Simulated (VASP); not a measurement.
Calculation: PBEsol GGA, VASP's PBE PAW potentials (set 64) (plane waves; VASP).

VASP ran on this input.

### POSCAR
```
K3Sb
1
    0.0000000000     4.1430140000     4.1430140000
    4.1430140000     0.0000000000     4.1430140000
    4.1430140000     4.1430140000     0.0000000000
K Sb
3 1
Direct
  0.5000000000   0.5000000000   0.5000000000
  0.7500000000   0.7500000000   0.7500000000
  0.2500000000   0.2500000000   0.2500000000
  0.0000000000   0.0000000000   0.0000000000
```

### KPOINTS
```
Automatic mesh
0
Gamma
7 7 7
0 0 0
```

### INCAR
```
! general
SYSTEM  = K3Sb
PREC    = Accurate
ENCUT   = 300   ! plane-wave cut-off (eV)
LREAL   = .False.   ! projection in real space or not
LASPH   = .True.

! electronic loop
EDIFF   = 1E-6   ! SCF stop (eV)
NELM    = 100
ALGO    = Normal
LMAXMIX = 4

! smearing
ISMEAR  = 0   ! Gaussian
SIGMA   = 0.01   ! width (eV)

! functional
GGA     = PS   ! PBEsol

! ions
ISIF    = 2

! output
LWAVE   = .False.
LCHARG  = .False.
```

POTCAR, in this order: K_sv Sb (PBE.64 set). Program: vasp_std.

Unless said otherwise, spin-orbit coupling is left out, though it shifts the bands of the heavy elements here.

Q: Predict the energy per atom (σ→0), band gap (on the k-mesh).

A: 
energy per atom (σ→0): -2.378 eV/atom
band gap (on the k-mesh): 0.97 eV

**OSZICAR**
```
...
DAV:   6    -0.964078746364E+01    0.82130E+00   -0.14527E+00   904   0.491E+00    0.536E+00
DAV:   7    -0.951170257831E+01    0.12908E+00   -0.78077E-01  1040   0.336E+00    0.338E+00
DAV:   8    -0.951962294151E+01   -0.79204E-02   -0.17569E-01  1236   0.205E+00    0.943E-01
DAV:   9    -0.951355964600E+01    0.60633E-02   -0.30200E-02   932   0.645E-01    0.220E-01
DAV:  10    -0.951396589333E+01   -0.40625E-03   -0.34799E-03  1256   0.215E-01    0.820E-02
DAV:  11    -0.951397017199E+01   -0.42787E-05   -0.82459E-05  1104   0.435E-02    0.359E-02
DAV:  12    -0.951397098075E+01   -0.80877E-06   -0.88585E-06   968   0.205E-02
   1 F= -.95139710E+01 E0= -.95139710E+01  d E =-.102668E-83
```

The structure comes from a computed database's K3Sb entry (Fm-3m); how it stands against other phases isn't given here. The entry's lattice was scaled by 0.98 for this run, which makes the volume 5.9 % smaller than the entry's, and the cell was not relaxed at this level.
